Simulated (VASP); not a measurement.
```xyz
3
Lattice="2.2666 1.3086 7.0801 -2.2666 1.3086 7.0801 0.0000 -2.6172 7.0801" Properties=species:S:1:pos:R:3 pbc="T T T"
Pb     0.0000     0.0000     0.0000
I      0.0000     0.0000     5.2112
I      0.0000     0.0000    16.0292
```

These are PBEsol GGA, VASP's PBE PAW potentials (set 64) (plane waves; VASP) values and carry that method's errors. Run with 530 eV cut-off, 5×5×5 Γ-centred mesh, Gaussian smearing of 0.050 eV, potentials Pb_d I.

**Question.** Give the elastic stiffness tensor with the ions relaxed (GPa, in the frame of the cell).

**Answer.** 
```csv
,xx,yy,zz,yz,xz,xy
xx,22.7,8.2,5.9,-0.3,0.0,0.0
yy,8.2,22.7,5.9,0.3,0.0,0.0
zz,5.9,5.9,12.5,0.0,0.0,0.0
yz,-0.3,0.3,0.0,3.3,0.0,0.0
xz,0.0,0.0,0.0,0.0,3.3,-0.3
xy,0.0,0.0,0.0,0.0,-0.3,7.2
```

**Question.** Predict the Hill bulk modulus, Hill shear modulus, Young's modulus, Poisson's ratio.

**Answer.** 
The Hill bulk modulus is 10.4 GPa. The Hill shear modulus is 4.9 GPa and the Young's modulus comes out as 12.8 GPa. The Poisson's ratio comes out as 0.294.

The structure comes from a measured PbI2 entry (R-3m) of the Crystallography Open Database, whose conditions weren't checked. It was relaxed first.
